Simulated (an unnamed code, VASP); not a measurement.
# One calculation of TaTeSe, two programs

```
Ta Se Te
1.0
     3.47818    0.00000    0.00000
    -1.73909    3.07367    0.00000
     0.00000    0.00000   32.00000
Ta Se Te
1 1 1
Direct
  0.00018 0.00035 0.50312
  0.33112 0.66223 0.55371
  0.66871 0.33741 0.44318
```

Change from the starting cell: strain along x -0.020, atoms relaxed.

Alike in both runs: functional PBE; dispersion D3(BJ); k mesh 15 × 15 × 1; occupations gaussian, width 0.1 eV; no spin polarisation.

The unnamed code relaxed the structure, and its values are those at the end. VASP's run is a single point on that final structure, the one shown.

|  | VASP | unnamed code |
| --- | --- | --- |
| version | VASP 6.6.1 | unnamed code |
| potentials or method | VASP PAW PBE potentials, release 64 (Ta_pv, Se, Te) | scalar-relativistic, plane waves, PAW |
| plane-wave cutoff (eV) | 520 | 420 |
| valence electrons in the cell | 23 | 45 |

```csv
,VASP,unnamed code,unnamed code less VASP
gap on the k mesh at the Fermi level (eV),none,none,-
rms of the force components (eV/Å),0.011,0.000,-0.0109
```

A gap of «none» marks a metal or a gap that the smearing closes. The two sets of potentials don't hold the same shells in valence. The unnamed code warned: «stress_scf_threshold_loose».

The runs have no spin-orbit coupling, so splittings on Ta, Te are missing.
